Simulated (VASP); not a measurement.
Calculation: PBE GGA with D3 dispersion (Becke-Johnson damping), VASP's PBE PAW potentials (set 64) (plane waves; VASP).

A VASP calculation is set up with these files.

KPOINTS:
```
Automatic mesh
0
Gamma
4 4 1
0 0 0
```

INCAR:
```
! general
SYSTEM  = WS2 on Ag
PREC    = Normal
ENCUT   = 350
LREAL   = Auto
LASPH   = .TRUE.
SYMPREC = 1E-4

! electronic loop
EDIFF   = 1E-6   ! SCF stop (eV)
NELM    = 100   ! most electronic steps
NELMIN  = 4
ALGO    = Normal   ! blocked Davidson
LMAXMIX = 6   ! l cut-off of mixed one-centre charges

! smearing
ISMEAR  = 1   ! Methfessel-Paxton
SIGMA   = 0.1   ! width (eV)

! functional
GGA     = PE
IVDW    = 12   ! D3, Becke-Johnson

! output
LWAVE   = .FALSE.
LCHARG  = .FALSE.
LORBIT  = 11
LVHAR   = .TRUE.

! other
LDIPOL  = .TRUE.
IDIPOL  = 3
DIPOL   = 0.5 0.5 0.5
```

**POSCAR**
```
WS2 on Ag
1.0
  8.3341170000   0.0000000000   0.0000000000
 -4.1670580000   7.2175570000   0.0000000000
  0.0000000000   0.0000000000  28.1380080000
Ag W S
36 7 14
Cart
  4.1658929628   7.2167241271   7.4655124881
  1.3890181665   0.8019499758   9.8766429543
  0.0012544848   1.6031231347  12.2181532384
  8.3274188018   0.0059253350  14.6272234227
  6.9437042917   2.4065170181   7.4657876187
 -0.0013207434   3.2057067995   9.8780597536
 -1.3874158267   4.0102681113  12.2156437951
 -1.3889714400   2.4113218772  14.6185749190
  5.5561966088   4.8101656261   7.4657876187
 -1.3907784652   5.6136666607   9.8780882574
 -2.7779943881   6.4170817522  12.2181532384
  5.5513148447   4.8090113713  14.6185749190
 -1.3877174700   7.2169636179   7.4655124881
  4.1659105244   0.8041405174   9.8780597536
  2.7767364029   1.6032020406  12.2181532384
 -1.3908041700   7.2087935224  14.6272234227
  1.3888800081   2.4072761817   7.4655124881
  2.7789147417   3.2062738577   9.8780882574
  1.3890972574   4.0098810084  12.2170685519
  1.3974988678   2.4086880701  14.6272234227
 -0.0001984454   4.8115850900   7.4656942202
  1.3890226669   5.6136570483   9.8783792297
  0.0000620702   6.4154731573  12.2170685519
  0.0021270302   4.8086675030  14.6140980831
  5.5560724439   0.0002295299   7.4656942202
  6.9459855572   0.8034664091   9.8780882574
  5.5557203539   1.6022534573  12.2156437951
  1.3853250016   7.2172314023  14.6140980831
  4.1683379333   2.4067242833   7.4657876187
  5.5560810003   3.2077999033   9.8792563308
  4.1658131395   4.0108925765  12.2156437951
  4.1717784290   2.4030736790  14.6185749190
  2.7782436681   4.8115995251   7.4656942202
  4.1695320527   5.6135596106   9.8780597536
  2.7778920049   6.4156169793  12.2170685519
  2.7796076349   4.8150722397  14.6140980831
  3.1749990349   1.1465938541  19.0594679593
  2.5776569032   4.2378130002  19.0595591405
  6.1532795241   0.1134095937  19.0595591405
  5.5560810003   3.2077999033  19.0612083598
 -3.3725600193   6.3004802633  19.0594679593
  0.1975574840   2.1763328101  19.0594679593
 -0.3968187606   5.2721915512  19.0595591405
  1.9840927399   2.5206727751  20.6406543254
  1.9778933338   2.5175831966  17.4656976119
  1.3890226669   5.6136570483  20.6410657453
  1.3890226669   5.6136570483  17.4691039091
  4.9609105029   1.4889221532  20.6411058476
  4.9555786874   1.4956389871  17.4662834621
  4.3650703117   4.5826786603  20.6411058476
  4.3735531686   4.5839377313  17.4662834621
  7.9371403010   0.4579381679  20.6406543254
  7.9429156568   0.4541141149  17.4656976119
 -0.9918589809   3.5518061140  20.6411058476
 -0.9950100223   3.5438302090  17.4662834621
 -1.5871195413   6.6447959845  20.6406543254
 -1.5866954922   6.6517096167  17.4656976119
```

POTCAR, in this order: Ag W S (PBE.64 set). Program: vasp_std. Read from the step before: WAVECAR.

The run wrote:

OSZICAR:
```
       N       E                     dE             d eps       ncg     rms          rms(c)
DAV:   1    -0.255470229700E+03   -0.25547E+03   -0.61156E-04  3439   0.207E-01    0.802E-02
DAV:   2    -0.255478905094E+03   -0.86754E-02   -0.15186E-02  3662   0.108E+00    0.364E-01
DAV:   3    -0.255469684210E+03    0.92209E-02   -0.84356E-03  3614   0.871E-01    0.209E-02
DAV:   4    -0.255469695699E+03   -0.11489E-04   -0.17176E-04  2719   0.264E-02    0.109E-02
DAV:   5    -0.255469695211E+03    0.48763E-06   -0.14232E-05  2816   0.890E-03    0.788E-03
DAV:   6    -0.255469695267E+03   -0.55996E-07   -0.14339E-06  1672   0.316E-03
   1 F= -.28278591E+03 E0= -.28278515E+03  d E =-.226424E-02
```

### OUTCAR
```
------------------------ aborting loop because EDIFF is reached ----------------------------------------
 Edisp (eV)  -27.31621
  FORCE on cell =-STRESS in cart. coord.  units (eV):
  Direction    XX          YY          ZZ          XY          YZ          ZX
  --------------------------------------------------------------------------------------
  Total      27.84513    27.84513    -3.98556     0.00000     0.00000     0.00000
  in kB      26.35826    26.35825    -3.77274     0.00000     0.00000     0.00000
  external pressure =       16.31 kB  Pullay stress =        0.00 kB
  volume of cell :     1692.56
      direct lattice vectors                 reciprocal lattice vectors
     8.334117000  0.000000000  0.000000000     0.119988716  0.069275510  0.000000000
    -4.167058000  7.217557000  0.000000000     0.000000000  0.138551036  0.000000000
     0.000000000  0.000000000 28.138008000     0.000000000  0.000000000  0.035539118
 POSITION                                       TOTAL-FORCE (eV/Angst)
 -----------------------------------------------------------------------------------
      4.16589      7.21672      7.46551         0.006500      0.002528     -0.082559
      1.38902      0.80195      9.87664        -0.000000     -0.000000     -0.148494
      0.00125      1.60312     12.21815         0.001144      0.003347      0.231394
      8.32742      0.00593     14.62722        -0.007319      0.039676      0.150789
      6.94370      2.40652      7.46579         0.008712     -0.006410     -0.089473
     -0.00132      3.20571      9.87806         0.009838      0.002038     -0.147257
     -1.38742      4.01027     12.21564        -0.013306     -0.003506      0.193892
     -1.38897      2.41132     14.61857         0.021359      0.015431      0.086446
      5.55620      4.81017      7.46579         0.001195      0.010750     -0.089473
     -1.39078      5.61367      9.87809         0.012212      0.009052     -0.145961
     -2.77799      6.41708     12.21815        -0.003471     -0.000683      0.231394
      5.55131      4.80901     14.61857        -0.024043      0.010782      0.086446
     -1.38772      7.21696      7.46551        -0.005439      0.004366     -0.082559
      4.16591      0.80414      9.87806        -0.003154     -0.009539     -0.147257
      2.77674      1.60320     12.21815         0.002327     -0.002664      0.231394
     -1.39080      7.20879     14.62722        -0.030701     -0.026176      0.150789
      1.38888      2.40728      7.46551        -0.001061     -0.006893     -0.082559
      2.77891      3.20627      9.87809        -0.013945      0.006050     -0.145961
      1.38910      4.00988     12.21707         0.003002     -0.015067      0.193071
      1.39750      2.40869     14.62722         0.038019     -0.013500      0.150789
     -0.00020      4.81159      7.46569         0.002019      0.000850     -0.081214
      1.38902      5.61366      9.87838        -0.000000     -0.000000     -0.135371
      0.00006      6.41547     12.21707        -0.014549      0.004934      0.193071
      0.00213      4.80867     14.61410         0.008280     -0.013442      0.066786
      5.55607      0.00023      7.46569        -0.000273     -0.002174     -0.081214
      6.94599      0.80347      9.87809         0.001733     -0.015102     -0.145961
      5.55572      1.60225     12.21564         0.003617      0.013277      0.193892
      1.38533      7.21723     14.61410        -0.015781     -0.000449      0.066786
      4.16834      2.40672      7.46579        -0.009907     -0.004340     -0.089473
      5.55608      3.20780      9.87926        -0.000000     -0.000000     -0.157687
      4.16581      4.01089     12.21564         0.009689     -0.009771      0.193892
      4.17178      2.40307     14.61857         0.002684     -0.026213      0.086446
      2.77824      4.81160      7.46569        -0.001746      0.001324     -0.081214
      4.16953      5.61356      9.87806        -0.006684      0.007501     -0.147257
      2.77789      6.41562     12.21707         0.011547      0.010133      0.193071
      2.77961      4.81507     14.61410         0.007501      0.013891      0.066786
      3.17500      1.14659     19.05947        -0.034774      0.030113     -0.147502
      2.57766      4.23781     19.05956         0.054797      0.004756     -0.208897
      6.15328      0.11341     19.05956        -0.031517      0.045078     -0.208897
      5.55608      3.20780     19.06121         0.000000     -0.000000     -0.159358
     -3.37256      6.30048     19.05947         0.043465      0.015059     -0.147502
      0.19756      2.17633     19.05947        -0.008691     -0.045171     -0.147502
     -0.39682      5.27219     19.05956        -0.023280     -0.049833     -0.208897
      1.98409      2.52067     20.64065        -0.011391     -0.001363     -0.084695
      1.97789      2.51758     17.46570         0.012091      0.022465      0.167760
      1.38902      5.61366     20.64107        -0.000000     -0.000000     -0.091902
      1.38902      5.61366     17.46910         0.000000     -0.000000      0.135245
      4.96091      1.48892     20.64111         0.010698     -0.015026     -0.088523
      4.95558      1.49564     17.46628         0.031564     -0.023574      0.171800
      4.36507      4.58268     20.64111        -0.018362     -0.001751     -0.088523
      4.37355      4.58394     17.46628        -0.036198     -0.015548      0.171800
      7.93714      0.45794     20.64065         0.006876     -0.009183     -0.084695
      7.94292      0.45411     17.46570        -0.025501     -0.000761      0.167760
     -0.99186      3.55181     20.64111         0.007664      0.016778     -0.088523
     -0.99501      3.54383     17.46628         0.004634      0.039122      0.171800
     -1.58712      6.64480     20.64065         0.004515      0.010546     -0.084695
     -1.58670      6.65171     17.46570         0.013409     -0.021704      0.167760
 -----------------------------------------------------------------------------------
    total drift:                               -0.025548     -0.009517     -0.095215
  FREE ENERGIE OF THE ION-ELECTRON SYSTEM (eV)
  ---------------------------------------------------
  free  energy   TOTEN  =      -282.7859053133 eV

  energy  without entropy=     -282.7836410750  energy(sigma->0) =     -282.78515057

 total charge

# of ion       s       p       d       tot
------------------------------------------
    1        0.450   0.263   9.172   9.885
    2        0.446   0.343   9.171   9.959
    3        0.444   0.346   9.171   9.961
    4        0.448   0.285   9.169   9.902
    5        0.450   0.264   9.172   9.886
    6        0.445   0.343   9.171   9.959
    7        0.445   0.346   9.171   9.962
    8        0.451   0.275   9.176   9.902
    9        0.450   0.264   9.172   9.886
   10        0.445   0.343   9.171   9.959
   11        0.444   0.346   9.171   9.961
   12        0.451   0.275   9.176   9.902
   13        0.450   0.263   9.172   9.885
   14        0.445   0.343   9.171   9.959
   15        0.444   0.346   9.171   9.961
   16        0.448   0.285   9.169   9.902
   17        0.450   0.263   9.172   9.885
   18        0.445   0.343   9.171   9.959
   19        0.447   0.345   9.171   9.963
   20        0.448   0.285   9.169   9.902
   21        0.450   0.264   9.172   9.885
   22        0.443   0.343   9.171   9.957
   23        0.447   0.345   9.171   9.963
   24        0.452   0.272   9.179   9.903
   25        0.450   0.264   9.172   9.885
   26        0.445   0.343   9.171   9.959
...
```
(Selected blocks of OUTCAR.)

### OUTCAR
```
 val. band max:        2.8276670421   @ k =   0.2500   0.2500   0.0000

 cond. band min:       2.8972943496   @ k =   0.5000  -0.0000   0.0000


 Fermi energy:         2.8408281096

 k-point     1 :       0.0000    0.0000    0.0000
  band No.  band energies     occupation
      1     -13.4582      2.00000
      2     -11.9545      2.00000
      3     -11.6721      2.00000
      4     -11.6719      2.00000
      5     -11.6705      2.00000
      6     -11.6632      2.00000
      7     -11.6488      2.00000
      8     -11.6488      2.00000
      9     -11.1707      2.00000
     10     -11.1705      2.00000
     11     -11.1697      2.00000
     12     -11.1612      2.00000
     13     -11.1570      2.00000
     14     -11.1570      2.00000
     15      -5.3679      2.00000
     16      -5.0468      2.00000
     17      -4.4534      2.00000
     18      -4.4522      2.00000
     19      -4.4522      2.00000
     20      -4.4481      2.00000
     21      -4.4481      2.00000
     22      -4.4461      2.00000
     23      -4.2357      2.00000
     24      -3.9889      2.00000
     25      -3.8176      2.00000
     26      -3.7131      2.00000
     27      -3.7105      2.00000
     28      -3.7104      2.00000
     29      -3.7079      2.00000
     30      -3.7078      2.00000
     31      -3.7054      2.00000
     32      -3.6898      2.00000
     33      -3.6897      2.00000
     34      -3.6863      2.00000
     35      -3.6742      2.00000
     36      -3.6742      2.00000
     37      -3.6724      2.00000
     38      -3.5745      2.00000
     39      -3.5626      2.00000
     40      -3.5626      2.00000
     41      -3.5507      2.00000
     42      -3.5507      2.00000
     43      -3.5475      2.00000
     44      -3.4435      2.00000
     45      -3.4381      2.00000
     46      -3.4380      2.00000
     47      -3.4332      2.00000
     48      -3.4331      2.00000
     49      -3.4328      2.00000
     50      -3.3936      2.00000
     51      -3.3936      2.00000
...
```

This is a static run, converged electronically, on a geometry that is not fully relaxed: forces up to 0.23 eV/Å remain. The stack is a metal, so the printed band maximum and minimum are only the levels next to the Fermi energy on this coarse k-mesh, not the edges of a gap.  Unless said otherwise, spin-orbit coupling is left out, though it shifts the bands of the heavy elements here.

The cell is a stack of two materials on one in-plane lattice, with the silver compressed in the plane to fit the WS2.
